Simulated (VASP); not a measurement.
VASP runs on SrTe (rock salt) share one base input (PBE GGA, plane waves, VASP's PBE PAW potentials (set 64)) and change the settings named in each case.

### POSCAR
```
SrTe
1
    0.0000000000     3.3255110000     3.2637250000
    3.3835050000     0.0000000000     3.2637250000
    3.3835050000     3.3255110000     0.0000000000
Sr Te
1 1
Direct
  0.0000000000   0.0000000000   0.0000000000
  0.4872080000   0.5127920000   0.5127920000
```

### INCAR
```
ALGO  =  Normal
EDIFF  =  1E-6
ENCUT  =  400
GGA  =  PE
ISIF  =  2
ISMEAR  =  0
LASPH  =  .TRUE.
LCHARG  =  .FALSE.
LMAXMIX  =  4
LREAL  =  .FALSE.
LWAVE  =  .FALSE.
NELM  =  100
PREC  =  Accurate
SIGMA  =  0.05
SYSTEM  =  SrTe
```

### KPOINTS
```
Automatic mesh
0
Gamma
6 6 6
0 0 0
```

POTCAR, in this order: Sr_sv Te (PBE.64 set). Program: vasp_std.

```csv
change,E(σ→0) (eV/atom),pressure (GPa),largest force (eV/Å),irreducible k-points
base run,-4.1189,1.34,0.176,46
KPOINTS 1×1×1 Γ-centred mesh,0.0205,23.46,1.987,1
KPOINTS 2×2×2 Γ-centred mesh,-3.8134,3.54,0.002,5
KPOINTS 5×5×5 Γ-centred mesh,-4.1176,1.36,0.174,27
KPOINTS 9×9×9 Γ-centred mesh,-4.1193,1.33,0.176,125
KPOINTS 10×10×10 Γ-centred mesh,-4.1193,1.33,0.176,171
KPOINTS 11×11×11 Γ-centred mesh,-4.1193,1.33,0.176,216
KPOINTS 12×12×12 Γ-centred mesh,-4.1193,1.33,0.176,280
```
 Unless said otherwise, spin-orbit coupling is left out, though it shifts the bands of the heavy elements here.

Left out are runs that ran out of time, are held back, or changed the cell or the kind of run, fixed moments of cells without a moment, rows past the twelfth, gaps on odd meshes, pressures of charged cells and columns that move by less than the noise.

The compound is SrTe in the rock salt structure. The cell was not relaxed at this level, it is distorted from the ideal structure.
